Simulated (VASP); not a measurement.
Method: PBE GGA with D4 dispersion, VASP's PBE PAW potentials (set 64) (plane waves; VASP 6.6.1).

VASP ran on this input.

File POSCAR:
```
ZrC
1
   -0.0000000000     2.3436808617     2.3436808617
    2.3436808617    -0.0000000000     2.3436808617
    2.3436808617     2.3436808617     0.0000000000
Zr C
1 1
Direct
  0.0000000000   0.0000000000   0.0000000000
  0.5000000000   0.5000000000   0.5000000000
```

### INCAR
```
SYSTEM = ZrC
PREC = Accurate; ENCUT = 520; LREAL = F
LASPH = T; ICHARG = 11
EDIFF = 1E-7; NELM = 100; ALGO = Normal
LMAXMIX = 4
ISMEAR = 0; SIGMA = 0.05
GGA = PE; IVDW = 13
LWAVE = F; LCHARG = F; LORBIT = 11
```

File KPOINTS:
```
k-points along high-symmetry lines
15
Line-mode
Reciprocal
  0.000000   0.000000   0.000000 ! GAMMA
  0.500000   0.000000   0.500000 ! X

  0.500000   0.000000   0.500000 ! X
  0.625000   0.250000   0.625000 ! U

  0.375000   0.375000   0.750000 ! K
  0.000000   0.000000   0.000000 ! GAMMA

  0.000000   0.000000   0.000000 ! GAMMA
  0.500000   0.500000   0.500000 ! L

  0.500000   0.500000   0.500000 ! L
  0.500000   0.250000   0.750000 ! W

  0.500000   0.250000   0.750000 ! W
  0.500000   0.000000   0.500000 ! X
```

POTCAR, in this order: Zr_sv C (PBE.64 set). Program: vasp_std. Read from the step before: CHGCAR.

What VASP printed:

OSZICAR:
```
       N       E                     dE             d eps       ncg     rms          rms(c)
DAV:   1     0.112604772783E+03    0.11260E+03   -0.91641E+03  2160   0.135E+03
DAV:   2    -0.112610191570E+02   -0.12387E+03   -0.11748E+03  2552   0.337E+02
DAV:   3    -0.164074821132E+02   -0.51465E+01   -0.49186E+01  3268   0.593E+01
DAV:   4    -0.165882643082E+02   -0.18078E+00   -0.18007E+00  2660   0.103E+01
DAV:   5    -0.165935746770E+02   -0.53104E-02   -0.52971E-02  3176   0.144E+00
DAV:   6    -0.165936352193E+02   -0.60542E-04   -0.60541E-04  2696   0.148E-01
DAV:   7    -0.165936357907E+02   -0.57145E-06   -0.57218E-06  3148   0.136E-02
DAV:   8    -0.165936357939E+02   -0.31439E-08   -0.34232E-08  1768   0.131E-03
   1 F= -.17095294E+02 E0= -.17094315E+02  d E =-.195747E-02
```

### OUTCAR
```
 val. band max:        9.9916207794   @ k =   0.0714   0.0714   0.0714

 cond. band min:      10.0121341907   @ k =   0.5536   0.1071   0.5536



 k-point     1 :       0.0000    0.0000    0.0000
  band No.  band energies     occupation
      1     -38.3645      2.00000
      2     -16.0693      2.00000
      3     -16.0693      2.00000
      4     -16.0693      2.00000
      5      -1.6255      2.00000
      6      10.6480      0.00000
      7      10.6480      0.00000
      8      10.6480      0.00000
      9      10.8060      0.00000
     10      10.8060      0.00000
     11      10.8060      0.00000
     12      12.5455      0.00000

 k-point     2 :       0.0357    0.0000    0.0357
  band No.  band energies     occupation
      1     -38.3627      2.00000
      2     -16.0806      2.00000
      3     -16.0730      2.00000
      4     -16.0730      2.00000
      5      -1.5860      2.00000
      6      10.2203      0.00000
      7      10.3340      0.00000
      8      10.3340      0.00000
      9      10.7493      0.00000
     10      11.1777      0.00000
     11      11.1777      0.00000
     12      12.5628      0.00000

 k-point     3 :       0.0714    0.0000    0.0714
  band No.  band energies     occupation
      1     -38.3576      2.00000
      2     -16.1135      2.00000
      3     -16.0840      2.00000
      4     -16.0840      2.00000
      5      -1.4710      2.00000
      6       9.4218      2.00000
      7      10.0141      0.84745
      8      10.0141      0.84744
      9      10.5883      0.00000
     10      11.6682      0.00000
     11      11.6682      0.00000
     12      12.6141      0.00000

 k-point     4 :       0.1071    0.0000    0.1071
  band No.  band energies     occupation
      1     -38.3493      2.00000
      2     -16.1655      2.00000
      3     -16.1016      2.00000
      4     -16.1016      2.00000
      5      -1.2910      2.00000
      6       8.5967      2.00000
      7       9.7558      2.00000
...
```

The density is held fixed in this step, so its total energy and stress have no physical meaning. ZrC is a metal here: the printed band maximum and minimum are only levels next to the Fermi level, not the edges of a gap. That Fermi level and the occupations come from the k-points of the path alone, not from a full mesh.

The compound is ZrC in the rock salt structure. It was relaxed first.
